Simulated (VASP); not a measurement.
Input of a VASP 6.6.1 run:

File INCAR:

```
SYSTEM = TbO
PREC = Accurate
ENCUT = 520
EDIFF = 1E-7
ISMEAR = 0
SIGMA = 0.05
LREAL = .False.
LASPH = .True.
NELM = 120
ALGO = Normal
ISIF = 2
LWAVE = .False.
LCHARG = .True.
ISPIN = 2
MAGMOM = -4.84 0
LORBIT = 11
LMAXMIX = 6
LDAU = .True.
LDAUTYPE = 2
LDAUL = 3 -1
LDAUU = 3 0
LDAUJ = 0 0
LDAUPRINT = 1
METAGGA = R2SCAN
LMIXTAU = .True.
LELF = .True.
LVHAR = .True.
NBANDS = 24
```

The input KPOINTS:

```
Automatic mesh
0
Gamma
  7 7 7
  0 0 0
```

The input POSCAR:

```
TbO
1.0
    2.7838380500      0.0000000000      0.0000000000
    0.0000000000      2.7838380500      0.0000000000
    0.0000000000      0.0000000000      2.7838380500
Tb O
1 1
Direct
    0.0000000000      0.0000000000      0.0000000000
    0.5000000000      0.5000000000      0.5000000000
```

Potentials or basis: VASP PAW PBE potentials, release 64 (Tb, O).

Run with:

```sh
$ cat potpaw_PBE.64/Tb/POTCAR potpaw_PBE.64/O/POTCAR > POTCAR
$ mpirun -np 1 vasp_std > vasp.out
```

(1) What does it give for the site moments?

(2) What does it give for the band gap on the k mesh?

(3) Estimate the net moment.

(4) Estimate the pressure.

## Answers

(1) Tb -5.99; O +0.01 μB.

(2) none (metal or under the smearing width).

(3) -6.22 μB per cell.

(4) 42.4 GPa.

Caveat: the magnetic or orbital state may not be the lowest; the pressure on the cell as given is tens of GPa; the PAW data sets were made with another functional, which shifts forces and pressure a little; spin-orbit coupling is left out, which moves the levels of the heavy elements.

The r2SCAN+U single point behind this (2 atoms in its input) took 80 s on one MPI rank of Intel Xeon 6975P-C (Granite Rapids). The host was shared with other jobs, which can slow a run.
